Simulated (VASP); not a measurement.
Input of a VASP 6.6.1 run:

INCAR

```
PREC     = Accurate       # precision mode
ENCUT    = 520            # plane-wave cutoff, eV
EDIFF    = 1E-7           # SCF threshold, eV
ISMEAR   = -5             # smearing method
SIGMA    = 0.1            # smearing width, eV
LREAL    = F              # projectors in reciprocal space
LASPH    = T              # aspherical terms in the spheres
NELM     = 80             # most SCF steps
ALGO     = Fast           # electronic algorithm
ISIF     = 2              # what is computed and relaxed
LWAVE    = F              # write WAVECAR
LCHARG   = F              # write CHGCAR
GGA      = PS             # functional
IVDW     = 12             # dispersion correction
NBANDS   = 14             # bands
```

Contents of KPOINTS:

```
Automatic mesh
0
Gamma
  4 5 4
```

Contents of POSCAR:

```
NaBeH3
1.0
    3.2889170000     -0.0343070000     -0.0018410000
   -0.0343070000      3.1913100000     -0.0118850000
   -0.0018410000     -0.0118850000      3.3119960000
Na H Be
1 3 1
Direct
    0.4983638097      0.4856686229      0.4988444006
    0.7614407930      1.0938896321      1.2338386552
    1.3812698814     -0.0459405441      0.4324153515
    0.4122194786      0.5469568592     -0.0683314598
    0.4671956184     -0.0274719112      0.0190605917
```

Potentials or basis: VASP PAW PBE potentials, release 64 (Na_pv, H, Be).

Run with:

```bash
$ cat potpaw_PBE.64/Na_pv/POTCAR potpaw_PBE.64/H/POTCAR potpaw_PBE.64/Be/POTCAR > POTCAR
$ mpirun -np 1 vasp_std > vasp.out
```

Q: Estimate the dispersion energy per atom.

A: -0.139 eV.

Q: Predict the largest force.

A: 3.557 eV/Å.

Q: Estimate the band gap on the k mesh.

A: 0.48 eV, indirect (least direct gap 1.91 eV).

Stress tensor (GPa, compression positive):
```
18.69 -5.59 -6.07
-5.59 52.07  2.49
-6.07  2.49 54.06
```

Caveat: the k mesh is coarse (spacing up to 0.48 Å⁻¹), so the values aren't converged; the pressure on the cell as given is tens of GPa; the PAW data sets were made with another functional, which shifts forces and pressure a little. PBEsol gaps usually lie below the measured ones, often by a third to a half.

Timing: the PBEsol+D3(BJ) single point behind this (5 atoms in its input) needed 13 s on one MPI rank of Intel Xeon Platinum 8488C (Sapphire Rapids). The host was shared, so the time is rough.
